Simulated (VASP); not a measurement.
OSZICAR of a VASP run on MgSe (rock salt):

**OSZICAR**
```
...
 Linear response G [H, r] |phi>, progress :
  Direction:   3
       N       E                     dE             d eps       ncg     rms
RMM:   1    -0.292686174122E+02   -0.29269E+02    0.13015E+02  2505   0.544E+01
RMM:   2    -0.253721131642E+02    0.38965E+01   -0.20103E+00  1881   0.969E+00
RMM:   3    -0.253794799390E+02   -0.73668E-02   -0.18617E-02  1916   0.880E-01
RMM:   4    -0.253795898272E+02   -0.10989E-03   -0.43515E-04  2005   0.118E-01
RMM:   5    -0.253795957951E+02   -0.59679E-05   -0.83112E-06  1986   0.157E-02
RMM:   6    -0.253795959434E+02   -0.14826E-06   -0.34228E-07  1905   0.255E-03
RMM:   7    -0.253795959576E+02   -0.14195E-07    0.66263E-07  1639   0.435E-04
RMM:   8    -0.253795959802E+02   -0.22661E-07    0.23496E-06  1358   0.101E-04
RMM:   9    -0.253795959987E+02   -0.18458E-07   -0.93325E-08  1228   0.473E-05
RMM:  10    -0.253795959989E+02   -0.21012E-09    0.40917E-07  1018   0.396E-05
RMM:  11    -0.253795959988E+02    0.10186E-09    0.54675E-07   841   0.395E-05
RMM:  12    -0.253795959985E+02    0.35027E-09    0.48394E-07   685   0.395E-05
RMM:  13    -0.253795959987E+02   -0.20748E-09    0.78889E-08   576   0.395E-05
 Linear response to external field (no local field effect), progress :
  Direction:   1
       N       E                     dE             d eps       ncg     rms          rms(c)
RMM:   1    -0.812396941377E+00   -0.81240E+00   -0.32171E+00  2453   0.379E+00
RMM:   2    -0.820490338548E+00   -0.80934E-02   -0.87217E-03  1885   0.551E-01
RMM:   3    -0.820544794116E+00   -0.54456E-04   -0.97634E-05  1924   0.443E-02
RMM:   4    -0.820545774239E+00   -0.98012E-06   -0.81531E-07  1979   0.446E-03
RMM:   5    -0.820545779967E+00   -0.57272E-08   -0.20110E-08  1702   0.508E-04
 Linear response to external field (no local field effect), progress :
  Direction:   2
       N       E                     dE             d eps       ncg     rms          rms(c)
RMM:   1    -0.834418210960E+00   -0.83442E+00   -0.33208E+00  2418   0.374E+00
RMM:   2    -0.841984937031E+00   -0.75667E-02   -0.99396E-03  1910   0.591E-01
RMM:   3    -0.842047350392E+00   -0.62413E-04   -0.10655E-04  1924   0.456E-02
RMM:   4    -0.842048410575E+00   -0.10602E-05   -0.85289E-07  1999   0.454E-03
RMM:   5    -0.842048417171E+00   -0.65960E-08   -0.21705E-08  1744   0.520E-04
 Linear response to external field (no local field effect), progress :
  Direction:   3
       N       E                     dE             d eps       ncg     rms          rms(c)
RMM:   1    -0.383989542955E+00   -0.38399E+00   -0.12302E+00  2380   0.278E+00
RMM:   2    -0.386632039449E+00   -0.26425E-02   -0.59083E-03  1863   0.443E-01
RMM:   3    -0.386655652695E+00   -0.23613E-04   -0.78472E-05  1889   0.381E-02
RMM:   4    -0.386655855202E+00   -0.20251E-06   -0.73531E-07  1909   0.392E-03
RMM:   5    -0.386655856753E+00   -0.15507E-08   -0.16255E-08  1581   0.444E-04
 Linear response to external field, progress :
  Direction:   1
       N       E                     dE             d eps       ncg     rms          rms(c)
RMM:   1    -0.677362009790E+00   -0.67736E+00   -0.25937E+00  5433   0.343E+00
RMM:   2    -0.683036061504E+00   -0.56741E-02   -0.81117E-03  4242   0.524E-01    0.135E+00
RMM:   3    -0.634726374251E+00    0.48310E-01   -0.44187E-02  4077   0.113E+00    0.693E-01
RMM:   4    -0.648648340301E+00   -0.13922E-01   -0.34101E-02  4167   0.102E+00    0.153E-01
RMM:   5    -0.658656839439E+00   -0.10008E-01   -0.87200E-04  4267   0.211E-01    0.247E-02
RMM:   6    -0.658638715063E+00    0.18124E-04   -0.21304E-05  4394   0.290E-02    0.134E-02
RMM:   7    -0.658903346614E+00   -0.26463E-03   -0.18762E-06  4455   0.973E-03    0.147E-03
RMM:   8    -0.658918033994E+00   -0.14687E-04   -0.42836E-08  4598   0.128E-03    0.363E-04
RMM:   9    -0.658923804796E+00   -0.57708E-05   -0.60788E-08  4278   0.317E-04    0.563E-05
RMM:  10    -0.658923893349E+00   -0.88553E-07    0.16112E-08  2557   0.480E-05    0.164E-05
RMM:  11    -0.658923854513E+00    0.38836E-07   -0.11108E-08  1813   0.475E-05    0.212E-06
 Linear response to external field, progress :
  Direction:   2
       N       E                     dE             d eps       ncg     rms          rms(c)
RMM:   1    -0.676633641808E+00   -0.67663E+00   -0.25864E+00  5452   0.344E+00
RMM:   2    -0.683035784350E+00   -0.64021E-02   -0.82294E-03  4251   0.530E-01    0.135E+00
RMM:   3    -0.634726556972E+00    0.48309E-01   -0.44182E-02  4087   0.113E+00    0.693E-01
RMM:   4    -0.648647664440E+00   -0.13921E-01   -0.34087E-02  4173   0.102E+00    0.153E-01
RMM:   5    -0.658654775009E+00   -0.10007E-01   -0.87133E-04  4276   0.211E-01    0.246E-02
RMM:   6    -0.658638693743E+00    0.16081E-04   -0.21347E-05  4402   0.290E-02    0.133E-02
RMM:   7    -0.658903218468E+00   -0.26452E-03   -0.18424E-06  4467   0.966E-03    0.145E-03
RMM:   8    -0.658918032520E+00   -0.14814E-04   -0.77212E-08  4595   0.127E-03    0.366E-04
RMM:   9    -0.658923816976E+00   -0.57845E-05   -0.18706E-07  4292   0.317E-04    0.559E-05
RMM:  10    -0.658923886006E+00   -0.69030E-07   -0.16665E-07  2548   0.475E-05    0.161E-05
RMM:  11    -0.658923852607E+00    0.33399E-07   -0.46546E-08  1844   0.470E-05    0.212E-06
 Linear response to external field, progress :
  Direction:   3
       N       E                     dE             d eps       ncg     rms          rms(c)
RMM:   1    -0.676809049029E+00   -0.67681E+00   -0.25881E+00  5449   0.344E+00
RMM:   2    -0.683035166744E+00   -0.62261E-02   -0.82254E-03  4251   0.530E-01    0.135E+00
RMM:   3    -0.634726408076E+00    0.48309E-01   -0.44186E-02  4087   0.113E+00    0.693E-01
RMM:   4    -0.648647274158E+00   -0.13921E-01   -0.34085E-02  4173   0.102E+00    0.153E-01
RMM:   5    -0.658655101972E+00   -0.10008E-01   -0.87112E-04  4275   0.211E-01    0.246E-02
RMM:   6    -0.658638724917E+00    0.16377E-04   -0.21321E-05  4409   0.290E-02    0.133E-02
RMM:   7    -0.658903230374E+00   -0.26451E-03   -0.18359E-06  4462   0.966E-03    0.145E-03
RMM:   8    -0.658918033663E+00   -0.14803E-04   -0.40286E-08  4603   0.127E-03    0.366E-04
RMM:   9    -0.658923818102E+00   -0.57844E-05   -0.82907E-08  4275   0.317E-04    0.559E-05
RMM:  10    -0.658923889694E+00   -0.71592E-07   -0.71115E-08  2572   0.476E-05    0.162E-05
RMM:  11    -0.658923855264E+00    0.34430E-07   -0.38287E-08  1799   0.469E-05    0.212E-06
 Linear response DOF=           2
 Linear response progress:
  Degree of freedom:   1/  2
       N       E                     dE             d eps       ncg     rms          rms(c)
RMM:   1    -0.206517179383E-02   -0.20652E-02   -0.11020E-03  4581   0.447E-01
RMM:   2    -0.194968979971E-02    0.11548E-03   -0.10718E-04  4201   0.846E-02    0.382E-02
RMM:   3    -0.192798555197E-02    0.21704E-04   -0.19775E-05  4282   0.266E-02    0.212E-02
RMM:   4    -0.193156865779E-02   -0.35831E-05   -0.13178E-05  4144   0.214E-02    0.434E-03
RMM:   5    -0.192807465005E-02    0.34940E-05   -0.48836E-07  4313   0.494E-03    0.552E-04
RMM:   6    -0.192725151146E-02    0.82314E-06   -0.57246E-09  4424   0.632E-04    0.221E-04
RMM:   7    -0.192653124466E-02    0.72027E-06   -0.15017E-09  4436   0.277E-04    0.268E-05
RMM:   8    -0.192657551740E-02   -0.44273E-07   -0.21323E-11  4544   0.362E-05    0.106E-05
RMM:   9    -0.192658393753E-02   -0.84201E-08   -0.15140E-11  4530   0.144E-05    0.533E-07
 Linear response progress:
  Degree of freedom:   2/  2
       N       E                     dE             d eps       ncg     rms          rms(c)
RMM:   1    -0.820347498122E-01   -0.82035E-01    0.93076E-02  5351   0.204E+00
RMM:   2    -0.828773259786E-01   -0.84258E-03   -0.10985E-03  4158   0.272E-01    0.854E-02
RMM:   3    -0.832852273755E-01   -0.40790E-03   -0.11313E-04  3866   0.659E-02    0.451E-02
RMM:   4    -0.839117350284E-01   -0.62651E-03   -0.10593E-04  4041   0.590E-02    0.974E-03
RMM:   5    -0.839424689624E-01   -0.30734E-04   -0.39735E-06  4244   0.138E-02    0.483E-03
RMM:   6    -0.839396862381E-01    0.27827E-05   -0.36249E-08  4527   0.141E-03    0.381E-03
RMM:   7    -0.839379711691E-01    0.17151E-05   -0.28349E-08  4214   0.111E-03    0.510E-04
RMM:   8    -0.839369894641E-01    0.98170E-06   -0.13295E-09  4502   0.210E-04    0.258E-04
RMM:   9    -0.839362512800E-01    0.73818E-06   -0.21234E-09  4119   0.721E-05    0.334E-05
RMM:  10    -0.839362759176E-01   -0.24638E-07    0.16319E-09  4693   0.182E-05    0.914E-06
RMM:  11    -0.839362671031E-01    0.88145E-08    0.31634E-09  4056   0.253E-06    0.275E-06
 Linear response finished
```

Q: Which electronic solver shows in the log?

A: The lines marked RMM are steps of the linear-response solver, which VASP labels so whatever ALGO is. They don't show the ground state's solver. The INCAR had ALGO = Normal, which is blocked Davidson for the ground state.

Q: Did the linear-response run converge? (The energies in these lines are those of the response, not the crystal's total energy.)

A: The run converged. It was run with EDIFF = 1E-8, NELM = 100 (LDA (Ceperley-Alder, Perdew-Zunger), plane waves, VASP's LDA PAW potentials (set 64)).

The compound is MgSe in the rock salt structure. It was relaxed first.
